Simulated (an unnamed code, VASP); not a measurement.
# KAsCl in VASP and in the unnamed code

The input INCAR:

```
SYSTEM = KAsCl
  PREC = Accurate
  ENCUT = 520
  EDIFF = 1E-7
  ISMEAR = 0
  SIGMA = 0.0152
  LREAL = .False.
  LASPH = .True.
  NELM = 100
  ALGO = Fast
  ISIF = 2
  LWAVE = .False.
  LCHARG = .True.
  GGA = PE
  LELF = .True.
  LVHAR = .True.
  NBANDS = 30
```

KPOINTS

```
Automatic mesh
0
Gamma
  7 7 3
  0 0 0
```

Contents of POSCAR:

```
KAsCl
1.0
    4.4306220000      0.0000000000      0.0000000000
   -2.2153110000      3.8370330000      0.0000000000
    0.0000000000      0.0000000000     10.7193810000
K Cl As
2 2 2
Direct
    0.0000000000      0.0000000000      0.0000000000
    0.0000000000      0.0000000000      0.5000000000
    0.3333000000      0.6667000000      0.7500000000
    0.6666000000      0.3333000000      0.2500000000
    0.3333000000      0.6667000000      0.2500000000
    0.6666000000      0.3333000000      0.7500000000
```

Input for the unnamed code:

```yaml
crystal:
  lattice:
    - [4.430622, 0.0, 0.0]
    - [-2.215311, 3.837033, 0.0]
    - [0.0, 0.0, 10.719381]
  atoms:
    - { symbol: K, position: [0.0, 0.0, 0.0] }
    - { symbol: K, position: [0.0, 0.0, 0.5] }
    - { symbol: Cl, position: [0.3333, 0.6667, 0.75] }
    - { symbol: Cl, position: [0.6666, 0.3333, 0.25] }
    - { symbol: As, position: [0.3333, 0.6667, 0.25] }
    - { symbol: As, position: [0.6666, 0.3333, 0.75] }
  symmetry: { tolerance: 0.0003 }
kpoints:
  mp_grid: { grid: [7, 7, 3], shift: [0, 0, 0] }
  band_path:
    path:
      - [0.0, 0.0, 0.0]
      - [0.49999991, 1.2e-07, 0.0]
      - [0.33333327, 0.33333351, 0.0]
      - [0.0, 0.0, 0.0]
      - [0.0, 0.0, 0.5]
      - [0.49999991, 1.2e-07, 0.5]
      - [0.33333327, 0.33333351, 0.5]
      - [0.0, 0.0, 0.5]
      - [0.49999991, 1.2e-07, 0.5]
      - [0.49999991, 1.2e-07, 0.0]
      - [0.33333327, 0.33333351, 0.5]
    npoints: 6
magnetization:
  spin_polarized: false
scf:
  occupations: { method: gaussian, width: 0.0152 }
  lower_state_search: "off"
  max_iter: 200
hamiltonian:
  pseudopotentials: { kind: paw }
  xc: pbe
basis:
  ecutwfc: 420
  fft_grid_basis: typed
output:
  forces: true
  stress: true
  eigenvalues: true
  bader: true
  populations: true
  elf: true
  write_potential: true
  volumetric_format: npy
  dos:
    e_range: [-12, 8]
    de: 0.05
    projected: { site_lists: { As: [As], Cl: [Cl], K: [K] } }
checkpoint:
  read: saved_state
```

Alike in both runs: task single point; functional PBE; k mesh 7 × 7 × 3; occupations gaussian, width 0.0152 eV; no spin polarisation.

|  | VASP | unnamed code |
| --- | --- | --- |
| version | VASP 6.6.1 | unnamed code |
| potentials or method | VASP PAW PBE potentials, release 64 (K_sv, Cl, As) | PAW plane waves |
| plane-wave cutoff (eV) | 520 | 420 |
| valence electrons in the cell | 42 | 62 |

VASP gave:

| Item | Value |
| --- | --- |
| pressure (GPa) | 2.9 |
| largest component of the traceless stress (GPa) | 5.18 |

Task: Estimate the unnamed code's values.

Result: Pressure (GPa): 2.8; largest component of the traceless stress (GPa): 5.17.

The two sets of potentials don't hold the same shells in valence. The unnamed code warned: «structure_snapped_to_symmetry».
